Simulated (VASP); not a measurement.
These are MS2 meta-GGA, VASP's PBE PAW potentials (set 64) (plane waves; VASP) values and carry that method's errors.

VASP input:

**KPOINTS**
```
Automatic mesh
0
Gamma
10 10 10
0 0 0
```

**INCAR**
```
# general
SYSTEM  = Sn
PREC    = Accurate
ENCUT   = 520
LREAL   = .FALSE.
LASPH   = .TRUE.   # aspherical one-centre terms

# electronic loop
EDIFF   = 1E-7
NELM    = 100   # most electronic steps
ALGO    = Normal
LMAXMIX = 4
LMIXTAU = .TRUE.

# smearing
ISMEAR  = 1
SIGMA   = 0.1

# functional
METAGGA = MS2

# ions
ISIF    = 2

# output
LWAVE   = .FALSE.
LCHARG  = .FALSE.
```

**POSCAR**
```
Sn
1
    0.0000000000     3.2282296934     3.2282296934
    3.2282296934     0.0000000000     3.2282296934
    3.2282296934     3.2282296934     0.0000000000
Sn
2
Direct
  0.0000000000   0.0000000000   0.0000000000
  0.2500000000   0.2500000000   0.2500000000
```

POTCAR, in this order: Sn_d (PBE.64 set). Program: vasp_std.

Output of the run:

**OUTCAR**
```
 ion  position               nearest neighbor table
   1  0.000  0.000  0.000-   2 2.80   2 2.80   2 2.80   2 2.80
   2  0.250  0.250  0.250-   1 2.80   1 2.80   1 2.80   1 2.80
  LATTYP: Found a face centered cubic cell.
 ALAT       =     6.4564593868
 Subroutine PRICEL returns:
 Original cell was already a primitive cell.
 Subroutine GETGRP returns: Found 48 space group operations
The static configuration has the point symmetry T_d .
 The point group associated with its full space group is O_h .
The dynamic configuration has the point symmetry T_d .
 Subroutine INISYM returns: Found 48 space group operations
 Subroutine IBZKPT returns following result:
 Found     47 irreducible k-points:

 Following reciprocal coordinates:
            Coordinates               Weight
  0.000000  0.000000  0.000000      1.000000
  0.100000  0.000000  0.000000      8.000000
  0.200000  0.000000  0.000000      8.000000
  0.300000  0.000000  0.000000      8.000000
  0.400000  0.000000  0.000000      8.000000
  0.500000  0.000000  0.000000      4.000000
  0.100000  0.100000  0.000000      6.000000
  0.200000  0.100000  0.000000     24.000000
  0.300000  0.100000  0.000000     24.000000
  0.400000  0.100000  0.000000     24.000000
  0.500000  0.100000  0.000000     24.000000
 -0.400000  0.100000  0.000000     24.000000
 -0.300000  0.100000  0.000000     24.000000
 -0.200000  0.100000  0.000000     24.000000
 -0.100000  0.100000  0.000000     12.000000
  0.200000  0.200000  0.000000      6.000000
  0.300000  0.200000  0.000000     24.000000
  0.400000  0.200000  0.000000     24.000000
  0.500000  0.200000  0.000000     24.000000
 -0.400000  0.200000  0.000000     24.000000
 -0.300000  0.200000  0.000000     24.000000
 -0.200000  0.200000  0.000000     12.000000
  0.300000  0.300000  0.000000      6.000000
  0.400000  0.300000  0.000000     24.000000
  0.500000  0.300000  0.000000     24.000000
 -0.400000  0.300000  0.000000     24.000000
 -0.300000  0.300000  0.000000     12.000000
  0.400000  0.400000  0.000000      6.000000
  0.500000  0.400000  0.000000     24.000000
 -0.400000  0.400000  0.000000     12.000000
  0.500000  0.500000  0.000000      3.000000
  0.300000  0.200000  0.100000     24.000000
  0.400000  0.200000  0.100000     48.000000
  0.500000  0.200000  0.100000     48.000000
 -0.400000  0.200000  0.100000     24.000000
  0.400000  0.300000  0.100000     24.000000
  0.500000  0.300000  0.100000     48.000000
 -0.400000  0.300000  0.100000     48.000000
 -0.300000  0.300000  0.100000     48.000000
 -0.200000  0.300000  0.100000     24.000000
   k-points           NKPTS =     47   k-points in BZ     NKDIM =     47   number of bands    NBANDS=     18
   number of dos      NEDOS =    301   number of ions     NIONS =      2
   total plane-waves  NPLWV =  46656
   dimension x,y,z NGX =    36 NGY =   36 NGZ =   36
   dimension x,y,z NGXF=    72 NGYF=   72 NGZF=   72
   ions per type =               2
   PREC   = accura    normal or accurate (medium, high low for compatibility)
   ISTART =      0    job   : 0-new  1-cont  2-samecut
   ICHARG =      2    charge: 1-file 2-atom 10-const
   ISPIN  =      1    spin polarized calculation?
   LNONCOLLINEAR =      F non collinear calculations
   LSORBIT =      F    spin-orbit coupling
   INIWAV =      1    electr: 0-lowe 1-rand  2-diag
   ENCUT  =  520.0 eV  38.22 Ry    6.18 a.u.   8.49  8.49  8.49*2*pi/ulx,y,z
   NELM   =    100;   NELMIN=  2; NELMDL= -5     # of ELM steps
   EDIFF  = 0.1E-06   stopping-criterion for ELM
   LREAL  =      F    real-space projection
   NLSPLINE    = F    spline interpolate recip. space projectors
...
```

File OSZICAR:
```
       N       E                     dE             d eps       ncg     rms          rms(c)
DAV:   1     0.193318877586E+03    0.19332E+03   -0.13535E+04  1692   0.203E+03
DAV:   2     0.486855279050E+01   -0.18845E+03   -0.18605E+03  1692   0.415E+02
DAV:   3    -0.125806636856E+02   -0.17449E+02   -0.17219E+02  1920   0.136E+02
DAV:   4    -0.131354586198E+02   -0.55479E+00   -0.55411E+00  1994   0.272E+01
DAV:   5    -0.131559951161E+02   -0.20536E-01   -0.20536E-01  2310   0.478E+00    0.830E+00
DAV:   6    -0.554719370076E+00    0.12601E+02   -0.11569E+01  1770   0.562E+01    0.391E+00
DAV:   7    -0.122243853977E+01   -0.66772E+00   -0.39709E+00  1828   0.325E+01    0.245E+00
DAV:   8    -0.639919777604E+00    0.58252E+00   -0.63306E-01  1692   0.824E+00    0.121E+00
DAV:   9    -0.605189139607E+00    0.34731E-01   -0.11923E-01  1708   0.350E+00    0.299E-01
DAV:  10    -0.626194645511E+00   -0.21006E-01   -0.66715E-02  1692   0.324E+00    0.148E-01
DAV:  11    -0.622575404250E+00    0.36192E-02   -0.13970E-02  1770   0.142E+00    0.856E-02
DAV:  12    -0.626946375639E+00   -0.43710E-02   -0.58511E-03  1692   0.895E-01    0.315E-02
DAV:  13    -0.625554996874E+00    0.13914E-02   -0.49415E-04  1822   0.327E-01    0.292E-02
DAV:  14    -0.625559446440E+00   -0.44496E-05   -0.63369E-05  1732   0.849E-02    0.185E-02
DAV:  15    -0.625321024672E+00    0.23842E-03   -0.15138E-04  1746   0.123E-01    0.141E-02
DAV:  16    -0.625389013703E+00   -0.67989E-04   -0.46502E-05  1708   0.103E-01    0.651E-03
DAV:  17    -0.625365130024E+00    0.23884E-04   -0.24567E-05  1700   0.674E-02    0.885E-04
DAV:  18    -0.625370459200E+00   -0.53292E-05   -0.84617E-07  1586   0.984E-03    0.179E-03
DAV:  19    -0.625369887056E+00    0.57214E-06   -0.25249E-08   918   0.212E-03    0.165E-03
DAV:  20    -0.625365108848E+00    0.47782E-05   -0.50864E-08   852   0.307E-03    0.402E-04
DAV:  21    -0.625365223641E+00   -0.11479E-06   -0.17979E-07  1336   0.560E-03    0.234E-04
DAV:  22    -0.625364834766E+00    0.38888E-06   -0.99068E-09   846   0.163E-03    0.160E-04
DAV:  23    -0.625365089676E+00   -0.25491E-06   -0.70127E-09   846   0.928E-04    0.984E-05
DAV:  24    -0.625365121878E+00   -0.32202E-07   -0.67223E-09   846   0.820E-04
   1 F= -.62536512E+00 E0= -.62537821E+00  d E =0.392752E-04
```

**OUTCAR**
```
------------------------ aborting loop because EDIFF is reached ----------------------------------------
  FORCE on cell =-STRESS in cart. coord.  units (eV):
  Direction    XX          YY          ZZ          XY          YZ          ZX
  --------------------------------------------------------------------------------------
  Total        0.6117052      0.6117052      0.6117052     -0.0000000      0.0000000     -0.0000000
  in kB       14.5656375     14.5656375     14.5656375     -0.0000000      0.0000000     -0.0000000
  external PRESSURE =      14.5656375 kB  Pullay stress =       0.0000000 kB
  volume of cell :       67.29
      direct lattice vectors                 reciprocal lattice vectors
     0.000000000  3.228229693  3.228229693    -0.154883651  0.154883651  0.154883651
     3.228229693  0.000000000  3.228229693     0.154883651 -0.154883651  0.154883651
     3.228229693  3.228229693  0.000000000     0.154883651  0.154883651 -0.154883651
 POSITION                                       TOTAL-FORCE (eV/Angst)
 -----------------------------------------------------------------------------------
      0.00000      0.00000      0.00000         0.000000      0.000000      0.000000
      1.61411      1.61411      1.61411        -0.000000     -0.000000     -0.000000
 -----------------------------------------------------------------------------------
    total drift:                                0.000000      0.000000      0.000000
  FREE ENERGIE OF THE ION-ELECTRON SYSTEM (eV)
  ---------------------------------------------------
  free  energy   TOTEN  =        -0.6253651219 eV

  energy  without entropy=       -0.6254043971  energy(sigma->0) =       -0.62537821
```
(Selected blocks of OUTCAR.)

### OUTCAR
```
 val. band max:        5.5463624091   @ k =   0.1000   0.0000   0.0000

 cond. band min:       5.7477250077   @ k =   0.0000   0.0000   0.0000


 Fermi energy:         5.7472633340

 k-point     1 :       0.0000    0.0000    0.0000
  band No.  band energies     occupation
      1     -16.3830      2.00000
      2     -16.3829      2.00000
      3     -16.3829      2.00000
      4     -16.3040      2.00000
      5     -16.3040      2.00000
      6     -16.0006      2.00000
      7     -16.0005      2.00000
      8     -16.0005      2.00000
      9     -15.9765      2.00000
     10     -15.9765      2.00000
     11      -5.0370      2.00000
     12       5.3971      2.00001
     13       5.7477      0.99219
     14       5.7477      0.99219
     15       5.7479      0.98981
     16       7.8489      0.00000
     17       7.8489      0.00000
     18       7.8490      0.00000

 k-point     2 :       0.1000    0.0000    0.0000
  band No.  band energies     occupation
      1     -16.3898      2.00000
      2     -16.3897      2.00000
      3     -16.3803      2.00000
      4     -16.2942      2.00000
      5     -16.2942      2.00000
      6     -16.0118      2.00000
      7     -16.0118      2.00000
      8     -16.0038      2.00000
      9     -15.9671      2.00000
     10     -15.9671      2.00000
     11      -4.9373      2.00000
     12       4.0304      2.00000
     13       5.5462      2.01547
     14       5.5464      2.01553
     15       6.4045     -0.00000
     16       8.1068      0.00000
     17       8.1069      0.00000
     18       8.3154      0.00000

 k-point     3 :       0.2000    0.0000    0.0000
  band No.  band energies     occupation
      1     -16.4022      2.00000
      2     -16.4021      2.00000
      3     -16.3733      2.00000
      4     -16.2743      2.00000
      5     -16.2743      2.00000
      6     -16.0283      2.00000
      7     -16.0283      2.00000
      8     -16.0124      2.00000
      9     -15.9549      2.00000
...
```

Unless said otherwise, spin-orbit coupling is left out, though it shifts the bands of the heavy elements here.

The compound is Sn in the diamond structure, grey tin, stable below 13 °C. This cell is one point of a volume scan, at 0.97 of the reference volume. The band edges printed above don't mean a gap: the threefold level at Γ is partly filled and holds the Fermi level, so the gap is zero, and the distance between the printed edges comes from the spacing of the k-mesh.
